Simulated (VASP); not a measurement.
# BCH₄SeF: harmonic vibrations of a molecule

BCH₄SeF, molecule in box, 8 atoms in the cell. PBE, harmonic vibrations; PAW potentials C, B, F, Se, H (PBE set).

## Input

INCAR.step1:
```
ALGO     = Normal         # electronic algorithm
EDIFF    = 1E-8           # SCF threshold, eV
EDIFFG   = -0.002         # ionic threshold
ENCUT    = 400            # plane-wave cutoff, eV
IBRION   = 2              # ionic algorithm
ISIF     = 2              # what is computed and relaxed
ISMEAR   = 0              # smearing method
ISYM     = 0            
LASPH    = T              # aspherical terms in the spheres
LCHARG   = F              # write CHGCAR
LREAL    = F              # projectors in reciprocal space
LWAVE    = F              # write WAVECAR
NELM     = 100            # most SCF steps
NSW      = 60             # ionic steps
POTIM    = 0.5            # step
PREC     = Accurate       # precision mode
SIGMA    = 0.01           # smearing width, eV
```

INCAR.step2, as INCAR.step1 but for:
```
- EDIFFG = -0.002
- IBRION = 2
- ISIF = 2
- NSW = 60
- POTIM = 0.5
+ IBRION = 5
+ NFREE = 2
+ NSW = 1
+ POTIM = 0.015
```

KPOINTS:
```
k-points
0
Gamma
  1 1 1
```

POSCAR.step1:
```
BH4CSeF
1.0
   12.0000000000      0.0000000000      0.0000000000
    0.0000000000     13.0000000000      0.0000000000
    0.0000000000      0.0000000000     12.0000000000
C B F Se H
1 1 1 1 4
Direct
    0.4991625000      0.5994269200      0.5031041700
    0.5326375000      0.4870961500      0.4729041700
    0.6125541700      0.4711961500      0.3980291700
    0.4679708300      0.3618730800      0.5346791700
    0.4707958300      0.6391038500      0.4277125000
    0.4343125000      0.6056576900      0.5662125000
    0.5728458300      0.6413576900      0.5320541700
    0.3896125000      0.4161961500      0.6076375000
```

Commands (each step's output is kept before the next begins):
```
cat potpaw_PBE.64/C/POTCAR potpaw_PBE.64/B/POTCAR potpaw_PBE.64/F/POTCAR potpaw_PBE.64/Se/POTCAR potpaw_PBE.64/H/POTCAR > POTCAR
cp INCAR.step1 INCAR
cp POSCAR.step1 POSCAR
mpirun -np 4 vasp_gam > vasp.out
cp CONTCAR POSCAR
cp INCAR.step2 INCAR
mpirun -np 4 vasp_gam > vasp.out
```

## Result

- Vibrations (cm⁻¹; a negative value is imaginary): 3076, 3021, 2966, 2367, 1408, 1408, 1303, 1228, 1038, 844, 823, 702, 506, 427, 314, 285, 240, 57
- Zero-point energy (eV): 1.365
- Translations and rotations, which should read zero (cm⁻¹): -10, -5, -2, 5, 8, 16
- Vibrational entropy at 298 K (meV/K): 0.502
- Displaced cells: 48
- Ionic steps, all stages: 94
- Electronic steps, all stages: 1356

VASP 6.6.1 took 2250 s on 4 cores (Intel Xeon Platinum 8259CL @ 2.50GHz (Skylake/Cascade Lake)), a shared host.
